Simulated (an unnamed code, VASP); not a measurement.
**TaSe2: VASP beside the unnamed code**

One calculation is typed for both programs; each brings its own data sets. How far apart do they land? Of the first pair: The structure shown is the start of the unnamed-code relaxation below; VASP solves that cell, so the two are compared at the walk's first step.

Method: plane waves, with VASP 6.6.1 beside it; PBE, in the unnamed code.

## (1) Starting point

The cell holds 3 atoms: 1 Ta and 2 Se. Its edges and angles: a = 3.654 Å, b = 3.654 Å, c = 29.947 Å, α = 90.0°, β = 90.0°, γ = 120.0°. Vacuum lies along c. The height across the vacuum is the one that the program set for its solve, not the one typed.

## (2) the unnamed code: relaxation, PBE

The unnamed code runs on its default PAW (the set named soft_2) files.

The two programs are compared at the cell with which this relaxation starts, whose forces are those of its first step.

The input, input.yaml:

```yaml
crystal:
  lattice:
    - [3.654, 0.0, 0.0]
    - [-1.827, 3.1644568254, 0.0]
    - [0.0, 0.0, 19.0734527815]
  atoms:
    - { symbol: Ta, position: [0.0, 0.0, 0.5] }
    - { symbol: Se, position: [0.3333333333, 0.6666666667, 0.5805688623] }
    - { symbol: Se, position: [0.6666666667, 0.3333333333, 0.4194311377] }
  periodic: [true, true, false]
kpoints:
  mp_grid: { grid: [6, 6, 1] }
hamiltonian:
  xc: pbe
scf:
  occupations: { method: fermi_dirac, width: 0.02 }
relax:
  f_tol: 0.01
  max_steps: 80
  cell: {}
```

Launch:

```sh
dft run input.yaml --threads 4 --pin off --max-ram 14745MiB --backend cpu --events-out ev --progress --plain --runs-dir out
```

Numbers of over 12 decimals in the logs are rounded to 6 here.

The program printed:

```text
Warning: crystal.periodic: the lattice vector that does not repeat stood 0.000° off the slab's normal, 19.073 Å along it as the deck builds it. The run solves the slab on a vector along the normal, 29.947 Å long, with every atom where it was (on the deck's vector they left 16.00 Å outside them, and the widest stretch free of ions among them is 1.54 Å). A fractional position that the run reports is one of the run's ce [...]
crystal.periodic: the lattice vector that does not repeat stood 0.000° off the slab's normal, 19.073 Å along it as the deck builds it. The run solves the slab on a vector along the normal, 29.947 Å long, with every atom where it was (on the deck's vector they left 16.00 Å outside them, and the widest stretch free of ions among them is 1.54 Å). A fractional position that the run reports is one of the run's cell, which [...]
Engine: dft, aarch64-unknown-linux-gnu
Pseudopotentials: kind: paw
Pseudopotential: Ta, paw, valence charge 13, recommended cutoff 420 eV (normal), Ta.paw
Pseudopotential: Se, paw, valence charge 16, recommended cutoff 420 eV (normal), Se.paw
Functional definition: PBE
  parameter kappa = 0.804
  parameter beta = 0.066725
  exchange = pbe_x(kappa = kappa, mu = beta*pi^2/3)
  correlation = pbe_c(beta = beta)
Crystal: 3 atoms, lattice volume = 346.274 Å³
Basis set: ecut = 420 eV, 6665 PW (Γ), exchange–correlation on 50×50×432 points (8 copies of the dense FFT grid, shifted against one another)
Bands: 27, of which v1, the nominal top of the filled ones, is band 23 counted from 1 (22 counted from 0)
Symmetry: 12 space group operations
Space group: P-3m1 (ITA 164), of the structure as read, at distance tolerance 7.0e-5 Å
k-points: 7 of 36
Non-local potential: Ta, projectors of the file, l = 0: 3, l = 1: 2, l = 2: 2, l = 3: 1
Non-local potential: Se, projectors of the file, l = 0: 2, l = 1: 2, l = 2: 3, l = 3: 1
PAW form: soft (Blöchl's): semilocal exchange-correlation on the pseudo side does not see the compensation charge
PAW one-centre angular grid: Ta, 590 points (default); XC on 64 Gauss nodes
PAW one-centre angular grid: Se, 590 points (default); XC on 64 Gauss nodes
Initial density: superposition of atomic densities (neutral atoms: chi_scale 0, normalization atom), corrected by the library's trained network
Initial wavefunctions: pseudopotential atomic-orbital guess
Functional: x = pbe(κ = 0.804, μ = 0.219515), c = pbe(β = 0.066725)
SCF iter   1: F=—  HF=-20872.661793 eV  |F-HF|=—  |Δ(HF+E_count)|=         —  Δρ=1.10e-3  dr2=1.03e-2  ethr=1.77e-3  ⟨swp⟩=13.1  Hψ=1149  notcnv=0
preconditioner: auto → LDOS  [insulator: Δε(μ)=0.329 eV  Ē_g=8.002 eV  σ=0.020 eV  W_gap=0.91  n_scr=18 (ndim 8)  ℏωp=8.2 eV  f_vac=0.774  D(μ)=2.59/eV (n_scr^D=10)  ε∞_Penn≈2.1  β→1.0]
SCF iter   2: F=—  HF=-20872.656180 eV  |F-HF|=—  |Δ(HF+E_count)|=   5.61e-3  Δρ=4.63e-4  dr2=1.17e-3  ethr=2.29e-5  ⟨swp⟩=3.9  Hψ=574  notcnv=0
[...]
SCF iter   5: F=—  HF=-20872.740968 eV  |F-HF|=—  |Δ(HF+E_count)|=   3.68e-5  Δρ=3.45e-5  dr2=9.42e-6  ethr=3.97e-7  ⟨swp⟩=3.4  Hψ=408  notcnv=0
SCF iter   6: F=—  HF=-20872.740970 eV  |F-HF|=—  |Δ(HF+E_count)|=   2.42e-6  Δρ=7.35e-6  dr2=3.46e-7  ethr=2.09e-8  ⟨swp⟩=3.4  Hψ=373  notcnv=0
SCF iter   7: F=—  HF=-20872.741044 eV  |F-HF|=—  |Δ(HF+E_count)|=   7.38e-5  Δρ=1.68e-6  dr2=9.06e-9  ethr=7.68e-10  ⟨swp⟩=3.9  Hψ=389  notcnv=0
SCF iter   8: F=—  HF=-20872.741044 eV  |F-HF|=—  |Δ(HF+E_count)|=   5.24e-8  Δρ=4.20e-7  dr2=8.70e-10  ethr=2.01e-11  ⟨swp⟩=3.1  Hψ=411  notcnv=0
SCF iter   9: F=—  HF=-20872.741044 eV  |F-HF|=—  |Δ(HF+E_count)|=   1.75e-9  Δρ=8.31e-8  dr2=2.56e-11  ethr=1.93e-12  ⟨swp⟩=4.3  Hψ=388  notcnv=0
SCF iter  10: F=-20872.741044 eV  HF=-20872.741044 eV  |F-HF|=1.49e-10  |Δ(HF+E_count)|=   1.35e-9  Δρ=1.53e-8  dr2=6.58e-13  ethr=1.00e-12  ⟨swp⟩=9.6  Hψ=1124  notcnv=0
SCF 3 converged in 10 iterations: F = -20872.741044 eV  dr2 = 6.58e-13
relax step   3: F+E_penalty+E_count = -20872.74104378 eV  Δ(F+E_penalty+E_count) = -8.490e-2 eV  max|allowed force component| = 1.502e-1 eV/Å  Δτ_max = 0.0890 Å  P = -1.233 N/m  Ω = 329.747 Å³  energy of the carried Pulay correction = +5.490e-4 eV  fix = [c, alpha, beta]  reactions: c -0.000 N/m  (10 SCF iters, accepted)
[...]
relax step   4: F+E_penalty+E_count = -20872.74842108 eV  Δ(F+E_penalty+E_count) = -7.377e-3 eV  max|allowed force component| = 7.014e-2 eV/Å  Δτ_max = 0.0067 Å  P = -0.343 N/m  Ω = 324.481 Å³  energy of the carried Pulay correction = +7.296e-4 eV  fix = [c, alpha, beta]  reactions: c -0.000 N/m  (6 SCF iters, dr2 threshold 3.00e-7 eV, accepted)
[...]
relax step   5: F+E_penalty+E_count = -20872.74907756 eV  Δ(F+E_penalty+E_count) = -6.565e-4 eV  max|allowed force component| = 2.192e-3 eV/Å  Δτ_max = 0.0019 Å  P = +0.005 N/m  Ω = 323.147 Å³  energy of the carried Pulay correction = +7.758e-4 eV  fix = [c, alpha, beta]  reactions: c +0.000 N/m  (5 SCF iters, dr2 threshold 3.00e-7 eV, accepted)
[...]
relax step   6: F+E_penalty+E_count = -20872.74849561 eV  Δ(F+E_penalty+E_count) = +5.819e-4 eV  max|allowed force component| = 1.919e-3 eV/Å  Δτ_max = 0.0000 Å  P = -0.002 N/m  Ω = 323.147 Å³  fix = [c, alpha, beta]  reactions: c -0.000 N/m  stress off target by 1.69e-3 N/m on what of the cell is left free  SCF on the basis re-selected at this cell (its energy is not comparable with the rows above)  (7 SCF iters)
basis re-selected at this cell: Δ(F+E_penalty+E_count) = +5.819e-4 eV, ΔP = -0.007 N/m vs the last step (what re-selecting the basis moved, of the pressure what is left beyond the Pulay correction that the steps carried, after the strain that the cell walked since its last selection, with what the two solves' SCF thresholds leave and, on support functions, any second-order correction that the steps lacked; it is no measure of the basis error at this ecutwfc). The dense FFT grid was sized anew with the basis: this SCF ran on 24×24×216 points, the steps before it on 25×25×216, so part of this shift can come from that change (see relax.cell in the input reference). [rest of the remark cut]
SCF converged after 7 iterations
Free energy (F): -20872.748496 eV
Harris-Foulkes:  -20872.748496 eV  (|F-HF|=7.64e-11)
Internal energy: -20872.743373 eV  (E = F + TS)
E sigma→0 (E₀):  -20872.745934 eV
Entropy (-TS):   -0.005123 eV (-1.708 meV/atom)
Fermi energy:    -4.456991 eV
--- Per-component energies (eV) ---
  E_band       = -1611.025659
  E_kinetic    = 601.976618
  E_local      = -104043.347892  (includes V_loc(G=0)·N_el)
  E_nonlocal   = -1177.482696
  E_hartree    = 51541.421966
  E_xc         = -426.819151
  E_vxc        = -400.279714  (∫ρ·V_xc dr)
  E_paw        = -12218.916286  (= ΣΔE_a)
  E_vpaw       = 325.265325  (= ΣTr[D̂ρ^β])
  E_aug_tail   = -0.001032  (compensation charges beyond the density's cutoff)
  E_ewald      = 44850.425101
  E_smearing   = -0.005123  (= −TS)
  E_closure    = 0.000000  (closes the sum)
  Σ components = -20872.748496   (vs F -20872.748496, Δ=0.00e0)
--- Forces (eV/Å), atoms counted from 1 ---
  atom   1  Ta     0.00000000     0.00000000     0.00000000
  atom   2  Se     0.00000000    -0.00000000    -0.00191906
  atom   3  Se    -0.00000000     0.00000000     0.00191906
  max |Σ_I F_I| component: 0.00e0 eV/Å
--- 2D stress c σ (N/m, compression-positive) ---
       -0.001688      -0.000000      -0.000000
       -0.000000      -0.001688      -0.000000
       -0.000000      -0.000000      -0.000000
  P = ½ c Tr σ = -0.0017 N/m
--- Relaxed structure (5 steps of the walk, 4 accepted, 1 SCFs on fresh bases) ---
  F+E_penalty+E_count = -20872.74849561 eV   max|allowed force component| = 1.919e-3 eV/Å   (the final SCF, on the basis selected at the relaxed cell)
  cell:  # Å, volume = 323.1470 Å³
    - [3.529871, 0.0, 0]
    - [-1.764935, 3.056958, 0]
    - [0, 0, 29.946906]
  atoms:
    - { symbol: Ta, position: [0, 0, 0.318454] }
    - { symbol: Se, position: [0.333333, 0.666667, 0.372902] }
    - { symbol: Se, position: [0.666667, 0.333333, 0.264007] }
```

Wall time 7.5 s (4 threads of Arm Neoverse V1, shared host); peak memory 0.66 GiB.

The column dr2 measures how far the density is from self-consistency, as an energy; F and HF (Harris–Foulkes) agree once it is small.

## (3) VASP: single point, PBE, start cell, pair 1

The same cell, functional, mesh and smearing now go to VASP, with its own data sets.

Lines of VASP's logs that name or quote its potential files are left out.

The input, INCAR:

```
SYSTEM = TaSe2
PREC = Accurate
ENCUT = 400
EDIFF = 1E-06
NELM = 120
ISMEAR = -1
SIGMA = 0.02
LREAL = .FALSE.
ALGO = Normal
GGA = PE
NBANDS = 17
LASPH = .TRUE.
LORBIT = 11
LWAVE = .FALSE.
LCHARG = .FALSE.
ISIF = 2
LDIPOL = .TRUE.
IDIPOL = 3
DIPOL = 0.5 0.5 0.318
LVHAR = .TRUE.
GGA_COMPAT = .FALSE.
NELMDL = -8
```

The input, POSCAR:

```
TaSe2
1.0
    3.6540000000      0.0000000000      0.0000000000
   -1.8270000000      3.1644570000      0.0000000000
    0.0000000000      0.0000000000     29.9469060000
Ta Se
1 2
Direct
    0.0000000000      0.0000000000      0.3184544674
    0.3333333333      0.6666666667      0.3697695181
    0.6666666667      0.3333333333      0.2671394501
```

The input, KPOINTS:

```
Automatic mesh
0
Gamma
6 6 1
0 0 0
```

The projector-augmented-wave data sets are Ta_pv and Se (PBE family, release 64).

Launch:

```sh
mpirun -np 1 vasp_std
```

The program printed:

```text
[banner, memory and clock lines left out]
running    1 mpi-ranks, on    1 nodes
 distrk:  each k-point on    1 cores,    1 groups
 distr:  one band on    1 cores,    1 groups

 POSCAR found type information on POSCAR TaSe
 POSCAR found :  2 types and       3 ions
 LDA part: xc-table for (Slater+PW92), standard interpolation
 POSCAR, INCAR and KPOINTS ok, starting setup
 FFT: planning ... GRIDC
 FFT: planning ... GRID_SOFT
 FFT: planning ... GRID
 WAVECAR not read
 entering main loop
       N       E                     dE             d eps       ncg     rms          rms(c)
DAV:   1     0.116764613440E+03    0.11676E+03   -0.85557E+03   302   0.764E+02
DAV:   2    -0.797575235336E+01   -0.12474E+03   -0.12279E+03   318   0.167E+02
DAV:   3    -0.222240633820E+02   -0.14248E+02   -0.14197E+02   345   0.556E+01
DAV:   4    -0.224078336905E+02   -0.18377E+00   -0.18339E+00   308   0.777E+00
DAV:   5    -0.224112346934E+02   -0.34010E-02   -0.33938E-02   339   0.941E-01
DAV:   6    -0.224113383717E+02   -0.10368E-03   -0.10361E-03   316   0.161E-01
DAV:   7    -0.224113427429E+02   -0.43712E-05   -0.43703E-05   364   0.291E-02
DAV:   8    -0.224113429190E+02   -0.17603E-06   -0.17609E-06   284   0.558E-03    0.138E+01
DAV:   9    -0.211649431950E+02    0.12464E+01   -0.60593E+00   291   0.142E+01    0.622E+00
DAV:  10    -0.210739874828E+02    0.90956E-01   -0.78846E-01   300   0.462E+00    0.245E+00
DAV:  11    -0.210554436324E+02    0.18544E-01   -0.10856E-01   314   0.207E+00    0.348E-01
DAV:  12    -0.210535573751E+02    0.18863E-02   -0.50441E-03   347   0.492E-01    0.152E-01
DAV:  13    -0.210527173358E+02    0.84004E-03   -0.17842E-03   344   0.251E-01    0.618E-02
DAV:  14    -0.210525455777E+02    0.17176E-03   -0.15588E-04   345   0.702E-02    0.418E-02
[...]
DAV:  19    -0.210528771577E+02   -0.88149E-04   -0.60900E-06   285   0.737E-03    0.351E-03
DAV:  20    -0.210528947324E+02   -0.17575E-04   -0.43133E-07   281   0.275E-03    0.150E-03
DAV:  21    -0.210529181604E+02   -0.23428E-04   -0.13024E-06   228   0.352E-03    0.154E-03
DAV:  22    -0.210529242733E+02   -0.61129E-05   -0.16534E-07   230   0.128E-03    0.320E-04
DAV:  23    -0.210529307230E+02   -0.64497E-05   -0.27093E-07   237   0.118E-03    0.327E-04
DAV:  24    -0.210529330502E+02   -0.23272E-05   -0.52437E-08   240   0.614E-04    0.323E-04
DAV:  25    -0.210529341454E+02   -0.10952E-05   -0.15334E-08   228   0.354E-04    0.161E-04
DAV:  26    -0.210529345260E+02   -0.38066E-06   -0.39918E-09   206   0.194E-04
   1 F= -.21052935E+02 E0= -.21050836E+02  d E =-.419786E-02
```

(Continued in part 2 of 2.)

[Lines on the potential files, build, host, timing and source positions are cut from VASP's logs without a mark.]

[Logs are printed without paths, hosts, clocks, repeated set-up lines and the standing remarks that a program may print on its own settings, such as how far it seeks lower states.]

[Hosts, paths, dates, database ids (printed as entryN), source tags and the programs' standing remarks are cut or masked in the printed files.]

[VASP runs that did not converge can be left out without a line of their own.]
